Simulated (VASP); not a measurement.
Here is the system:

```xyz
64
Lattice="7.2489 0.0000 0.0000 0.0000 7.2489 0.0000 0.0000 0.0000 7.2489" Properties=species:S:1:pos:R:3 pbc="T T T"
B      3.6238     0.0016     0.0012
B      5.4377     1.8117     0.0046
B      5.4377     0.0046     1.8120
B      7.2485     0.0020     0.0012
B      1.8098     1.8119     7.2465
B      3.6237     3.6260     0.0014
B      5.4378     5.4397     7.2470
B      1.8098     7.2470     1.8118
B      3.6034     1.8085     1.8086
B      5.4411     3.6458     1.8083
B      3.6240     0.0012     3.6258
B      5.4411     1.8081     3.6460
B      5.4381     7.2466     5.4395
B      7.2479     3.6252     0.0012
B      1.8101     5.4395     0.0043
B      7.2449     1.8116     1.8118
B      1.8064     3.6053     1.8084
B      3.6442     5.4429     1.8084
B      7.2485     0.0011     3.6258
B      1.8066     1.8084     3.6054
B      5.4409     5.4424     3.6050
B      1.8102     0.0044     5.4393
B      3.6442     1.8083     5.4429
B      5.4410     3.6053     5.4427
B      0.0026     5.4392     1.8113
B      7.2482     3.6254     3.6254
B      1.8070     5.4424     3.6456
B      0.0027     1.8115     5.4396
B      1.8068     3.6458     5.4429
B      3.6037     5.4426     5.4430
B      7.2453     5.4391     5.4395
N      4.5285     0.9148     0.9147
N      6.3347     2.7206     0.9149
N      6.3348     0.9142     2.7210
N      0.9052     0.9072     0.9068
N      2.7167     2.7188     0.9063
N      4.5309     4.5329     0.9066
N      6.3423     6.3447     0.9071
N      2.7168     0.9064     2.7187
N      4.4954     2.7537     2.7538
N      6.3429     4.5327     2.7182
N      4.5310     0.9063     4.5329
N      6.3427     2.7181     4.5328
N      6.3423     0.9070     6.3441
N      0.9125     4.5304     0.9144
N      2.7192     6.3367     0.9145
N      0.9047     2.7184     2.7185
N      2.7521     4.4973     2.7537
N      4.5312     6.3446     2.7183
N      0.9130     0.9142     4.5304
N      2.7522     2.7535     4.4978
N      4.4956     4.4972     4.4976
N      6.3351     6.3364     4.5303
N      2.7193     0.9148     6.3366
N      4.5310     2.7184     6.3448
N      6.3349     4.5303     6.3368
N      0.9129     6.3364     2.7208
N      0.9051     4.5325     4.5328
N      2.7170     6.3446     4.5328
N      0.9124     2.7207     6.3364
N      2.7170     4.5329     6.3447
N      4.5289     6.3370     6.3367
N      0.9056     6.3444     6.3441
C      3.6235     3.6255     3.6258
```
Cell charge +1.

Method: HSE06 screened hybrid, VASP's PBE PAW potentials (set 64) (plane waves; VASP). Settings: PREC = Normal, LREAL = Auto, ISYM = 0, NELECT = 256.0, EDIFF = 1E-5, 400 eV cut-off, 1×1×1 Γ-centred mesh, Gaussian smearing of 0.050 eV, potentials B N C.

The cell is charged, with a uniform compensating background. The supercell is sampled at Γ alone, which is coarse: total energies, pressure and levels can be off, energies of defects by several tenths of an eV.

Question: What does the run give for the energy per atom (σ→0), largest force?

Answer: 
The energy per atom (σ→0) is -10.291 eV/atom and the largest force comes out as 0.124 eV/Å.

The absolute energy has meaning only against runs of the same code, potentials and settings.

The cell is a supercell with a defect, built from BN (zinc blende): C_B, charge +1. The cell's shape comes from a PBE relaxation. The run is not spin-polarised, so no state with unpaired spins was tried.
